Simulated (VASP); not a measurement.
Level of theory: HSE06 screened hybrid, VASP's PBE PAW potentials (set 64) (plane waves; VASP).

A VASP calculation is set up with these files.

INCAR:
```
# general
SYSTEM   = Zn36NO35
PREC     = Normal
ENCUT    = 400
LREAL    = Auto
LASPH    = T
ISYM     = 0
NELECT   = 649.0

# electronic loop
EDIFF    = 1E-5
NELM     = 50
NELMIN   = 4
ALGO     = Normal
LMAXMIX  = 4

# smearing
ISMEAR   = 0
SIGMA    = 0.05

# functional
GGA      = PE
LHFCALC  = T
AEXX     = 0.25
HFSCREEN = 0.2
PRECFOCK = Fast

# spin
ISPIN    = 2
MAGMOM   = 72*0.0139
NUPDOWN  = 1

# ions
ISIF     = 0

# output
LWAVE    = F
LCHARG   = F
LORBIT   = 10
```

File POSCAR:
```
Zn36NO35
1
    4.9323206973    -8.5430314063     0.0000000000
    4.9323206973     8.5430314063     0.0000000000
    0.0000000000     0.0000000000    10.5847754337
Zn O N
36 35 1
Direct
  0.2247896768   0.1125386900   0.2521635428
  0.1111913923   0.2222626730   0.0019371092
  0.2221367613   0.1113387629   0.7505681892
  0.1125804560   0.2228634595   0.4992847631
  0.2248486159   0.4455891656   0.2519928097
  0.1110113627   0.5552071374   0.0017136514
  0.2221274451   0.4440284122   0.7504483765
  0.1117145165   0.5558812060   0.5013669351
  0.2222749112   0.7778414703   0.2509954402
  0.1109980174   0.8890792234   0.0019267432
  0.2222377197   0.7778215209   0.7512829817
  0.1115332566   0.8886777488   0.5015438781
  0.5541974203   0.1123386751   0.2520901725
  0.4450263191   0.2233615867   0.9984587791
  0.5556317273   0.1111836563   0.7506090437
  0.4488314461   0.2305233044   0.4988631219
  0.5557505788   0.4442437117   0.2587417765
  0.4451378132   0.5550865864   0.9986282751
  0.5557473215   0.4442962015   0.7450843434
  0.4490641326   0.5512937223   0.4989779700
  0.5542164159   0.7751181719   0.2519042315
  0.4448523448   0.8890340844   0.0018533037
  0.5556448227   0.7776133635   0.7502817673
  0.4437453208   0.8882455991   0.5015555825
  0.8886449958   0.1109375565   0.2520913350
  0.7776226373   0.2222290917   0.0019912235
  0.8886167613   0.1109559877   0.7503895377
  0.7768112330   0.2232838589   0.4993454584
  0.8878919065   0.4459085361   0.2520062661
  0.7768102135   0.5551170413   0.9985281440
  0.8889598788   0.4442037527   0.7505278773
  0.7692666457   0.5511715606   0.4989819576
  0.8878379501   0.7754110081   0.2519841592
  0.7775666833   0.8886538450   0.0018991786
  0.8888871309   0.7780136346   0.7505225052
  0.7767538698   0.8865287410   0.4994677332
  0.2203625292   0.1084623891   0.4408806021
  0.1111695498   0.2222662827   0.1912947458
  0.2211186577   0.1106626334   0.9401391843
  0.1105251736   0.2218774112   0.6898906703
  0.2206523630   0.4449934242   0.4407098789
  0.1111864282   0.5553135196   0.1907919128
  0.2212900129   0.4437441001   0.9401022971
  0.1114608976   0.5559416180   0.6912615194
  0.2221174376   0.7774977916   0.4403540297
  0.1110935270   0.8892296338   0.1909651066
  0.2223360631   0.7778990200   0.9410147563
  0.1113272142   0.8888289586   0.6914031511
  0.5545176425   0.1081257183   0.4408751311
  0.4438729186   0.2210838943   0.1860106352
  0.5561722467   0.1105932785   0.9401395735
  0.4429641671   0.2193308125   0.6926051060
  0.4440201109   0.5559968067   0.1862214184
  0.5556847963   0.4445426943   0.9362183248
  0.4430839333   0.5567206623   0.6926466219
  0.5546605007   0.7793728039   0.4406939359
  0.4448842673   0.8890826277   0.1909101782
  0.5561631860   0.7788048250   0.9399284514
  0.4441810602   0.8886902487   0.6913859849
  0.8883925790   0.1106390022   0.4411668924
  0.7776006996   0.2224184580   0.1914160350
  0.8887979997   0.1110132597   0.9404281695
  0.7777848922   0.2220344718   0.6898804707
  0.8917854514   0.4454231971   0.4407542042
  0.7791400363   0.5562832675   0.1861098758
  0.8893010699   0.4437082391   0.9401457774
  0.7808504302   0.5571061205   0.6926723588
  0.8916950383   0.7793904721   0.4407578016
  0.7775554584   0.8885052734   0.1912640559
  0.8894176805   0.7789873197   0.9401177327
  0.7778256902   0.8890495177   0.6898762596
  0.5555705902   0.4440964990   0.4411749870
```

File KPOINTS:
```
Automatic mesh
0
Gamma
1 1 1
0 0 0
```

POTCAR, in this order: Zn O N (PBE.64 set). Program: vasp_gam. Read from the step before: WAVECAR.

Output

File OSZICAR:
```
       N       E                     dE             d eps       ncg     rms          rms(c)
DAV:   1    -0.404711308516E+03   -0.40471E+03   -0.23773E+01  1917   0.430E+01    0.103E+01
DAV:   2    -0.404540070182E+03    0.17124E+00   -0.11625E+01  1893   0.143E+01    0.349E+00
DAV:   3    -0.404573032594E+03   -0.32962E-01   -0.97605E-01  2013   0.430E+00    0.194E+00
DAV:   4    -0.404577513665E+03   -0.44811E-02   -0.14748E-01  1779   0.100E+00    0.111E+00
DAV:   5    -0.404572932995E+03    0.45807E-02   -0.65712E-03  1914   0.333E-01    0.654E-01
DAV:   6    -0.404571015916E+03    0.19171E-02   -0.12678E-03  2175   0.159E-01    0.392E-01
DAV:   7    -0.404570505818E+03    0.51010E-03   -0.10456E-03  1752   0.814E-02    0.233E-01
DAV:   8    -0.404570323484E+03    0.18233E-03   -0.10137E-04  1608   0.393E-02    0.137E-01
DAV:   9    -0.404570258773E+03    0.64711E-04   -0.80178E-05  1752   0.248E-02    0.803E-02
DAV:  10    -0.404570233149E+03    0.25624E-04   -0.87050E-06  1077   0.246E-02    0.482E-02
DAV:  11    -0.404570223002E+03    0.10146E-04   -0.18699E-05   960   0.131E-02    0.290E-02
DAV:  12    -0.404570218183E+03    0.48197E-05   -0.35595E-06   933   0.921E-03
   1 F= -.40457022E+03 E0= -.40457022E+03  d E =-.103494E-11  mag=     1.0000
```

**OUTCAR**
```
------------------------ aborting loop because EDIFF is reached ----------------------------------------
  volume of cell :      892.02
      direct lattice vectors                 reciprocal lattice vectors
     4.932320697 -8.543031406  0.000000000     0.101372159 -0.058527234  0.000000000
     4.932320697  8.543031406  0.000000000     0.101372159  0.058527234  0.000000000
     0.000000000  0.000000000 10.584775434     0.000000000  0.000000000  0.094475316
  FREE ENERGIE OF THE ION-ELECTRON SYSTEM (eV)
  ---------------------------------------------------
  free  energy   TOTEN  =      -404.5702181827 eV

  energy  without entropy=     -404.5702181827  energy(sigma->0) =     -404.57021818

  exchange ACFDT corr.  =         0.00000000  see jH, gK, PRB 81, 115126

 total charge

# of ion       s       p       d       tot
------------------------------------------
    1        0.419   0.449   9.923  10.791
    2        0.420   0.451   9.924  10.795
    3        0.421   0.458   9.927  10.806
    4        0.418   0.450   9.924  10.792
    5        0.419   0.450   9.923  10.792
    6        0.420   0.452   9.924  10.796
    7        0.421   0.458   9.927  10.806
    8        0.422   0.463   9.929  10.814
    9        0.419   0.451   9.924  10.795
   10        0.420   0.452   9.925  10.797
   11        0.420   0.454   9.926  10.801
   12        0.422   0.462   9.929  10.813
   13        0.419   0.449   9.923  10.791
   14        0.420   0.454   9.926  10.800
   15        0.421   0.458   9.927  10.806
   16        0.459   0.480   9.915  10.855
   17        0.459   0.468   9.910  10.837
   18        0.420   0.454   9.926  10.800
   19        0.416   0.448   9.924  10.788
   20        0.459   0.479   9.915  10.853
   21        0.419   0.450   9.923  10.792
   22        0.420   0.452   9.925  10.797
   23        0.421   0.458   9.927  10.807
   24        0.422   0.463   9.929  10.814
   25        0.419   0.450   9.924  10.793
   26        0.420   0.451   9.924  10.795
   27        0.419   0.452   9.925  10.796
   28        0.418   0.449   9.924  10.791
   29        0.419   0.449   9.923  10.791
   30        0.420   0.454   9.926  10.800
   31        0.421   0.457   9.927  10.805
   32        0.459   0.479   9.915  10.853
   33        0.419   0.450   9.923  10.792
   34        0.420   0.452   9.924  10.796
   35        0.421   0.458   9.927  10.807
   36        0.418   0.450   9.924  10.792
   37        1.577   3.499   0.000   5.076
   38        1.578   3.494   0.000   5.072
   39        1.578   3.498   0.000   5.075
   40        1.577   3.497   0.000   5.074
   41        1.577   3.499   0.000   5.076
   42        1.578   3.495   0.000   5.073
   43        1.578   3.497   0.000   5.075
   44        1.577   3.499   0.000   5.077
   45        1.577   3.501   0.000   5.077
   46        1.578   3.495   0.000   5.073
   47        1.578   3.496   0.000   5.073
   48        1.577   3.500   0.000   5.077
   49        1.577   3.499   0.000   5.076
   50        1.578   3.495   0.000   5.073
   51        1.578   3.498   0.000   5.075
   52        1.578   3.499   0.000   5.077
   53        1.578   3.495   0.000   5.073
   54        1.577   3.497   0.000   5.074
   55        1.578   3.499   0.000   5.077
   56        1.577   3.499   0.000   5.076
   57        1.578   3.495   0.000   5.073
   58        1.578   3.498   0.000   5.075
   59        1.577   3.500   0.000   5.077
   60        1.577   3.496   0.000   5.073
   61        1.578   3.494   0.000   5.072
   62        1.578   3.494   0.000   5.072
   63        1.577   3.497   0.000   5.074
   64        1.577   3.499   0.000   5.076
   65        1.578   3.495   0.000   5.073
   66        1.578   3.497   0.000   5.075
   67        1.578   3.498   0.000   5.076
   68        1.577   3.499   0.000   5.076
   69        1.578   3.495   0.000   5.072
   70        1.578   3.498   0.000   5.075
   71        1.577   3.497   0.000   5.075
   72        1.228   2.447   0.000   3.675
--------------------------------------------------
tot         71.704 141.266 357.266 570.235

 magnetization (x)

# of ion       s       p       d       tot
------------------------------------------
    1        0.010   0.000  -0.001   0.010
    2        0.010   0.000  -0.001   0.010
    3        0.009   0.000  -0.001   0.009
    4        0.009   0.000  -0.001   0.009
    5        0.010   0.000  -0.001   0.010
    6        0.010   0.000  -0.001   0.010
    7        0.009   0.000  -0.001   0.009
    8        0.008   0.000  -0.001   0.008
    9        0.010   0.000  -0.001   0.010
   10        0.010   0.000  -0.001   0.010
   11        0.010   0.000  -0.001   0.010
   12        0.008   0.000  -0.001   0.008
   13        0.010   0.000  -0.001   0.010
...
```
(Selected blocks of OUTCAR.)

The cell is charged, with a uniform compensating background. The supercell is sampled at Γ alone, which is coarse: total energies, pressure and levels can be off, energies of defects by several tenths of an eV.

The cell is a supercell with a defect, built from ZnO (wurtzite): N_O, charge -2. The unpaired electron isn't bound at the nitrogen: its moment is spread thinly over all the zinc atoms, as for an electron in the conduction band. So this is in effect N_O in charge -1 plus a conduction electron, and its energy isn't that of a localised -2 state. The cell's shape comes from a PBE relaxation.
